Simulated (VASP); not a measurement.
OSZICAR of a VASP run on CdI₂ (atoms displaced from the space group 164 structure):

**OSZICAR**
```
       N       E                     dE             d eps       ncg     rms          rms(c)
DAV:   1     0.121332229900E+03    0.12133E+03   -0.86084E+03  1928   0.826E+02
DAV:   2     0.327042184921E+00   -0.12101E+03   -0.11869E+03  2371   0.221E+02
DAV:   3    -0.578242527365E+01   -0.61095E+01   -0.61016E+01  2200   0.524E+01
DAV:   4    -0.588206961042E+01   -0.99644E-01   -0.99638E-01  3083   0.618E+00
DAV:   5    -0.588229652360E+01   -0.22691E-03   -0.22691E-03  2346   0.289E-01    0.602E+00
DAV:   6    -0.553737465502E+01    0.34492E+00   -0.73809E-01  2014   0.822E+00    0.509E+00
DAV:   7    -0.550582766896E+01    0.31547E-01   -0.23644E-01  2338   0.300E+00    0.211E+00
DAV:   8    -0.550487628248E+01    0.95139E-03   -0.28822E-02  2194   0.185E+00    0.382E-01
DAV:   9    -0.550476138142E+01    0.11490E-03   -0.30109E-03  2441   0.573E-01    0.120E-01
DAV:  10    -0.550478072463E+01   -0.19343E-04   -0.30287E-04  2264   0.168E-01    0.399E-02
DAV:  11    -0.550479428184E+01   -0.13557E-04   -0.30857E-05  2504   0.473E-02    0.185E-02
DAV:  12    -0.550479600344E+01   -0.17216E-05   -0.44700E-06  2451   0.152E-02    0.945E-03
DAV:  13    -0.550479607358E+01   -0.70136E-07   -0.12160E-06  1761   0.755E-03
   1 F= -.55047961E+01 E0= -.55047961E+01  d E =-.293510E-25
```

Task: Which electronic solver shows in the log?

Result: It is blocked Davidson (ALGO = Normal, or the opening steps of other solvers). The INCAR had ALGO = Normal.

Task: Can the final energy be trusted as converged?

Result: The run converged. It stopped with EDIFF = 1E-6, NELM = 100 (PBE GGA, plane waves, VASP's PBE PAW potentials (set 64)).

The structure comes from a computed database's CdI2 entry; how it stands against other phases isn't given here. The cell was not relaxed at this level, atoms are displaced from their ideal sites.
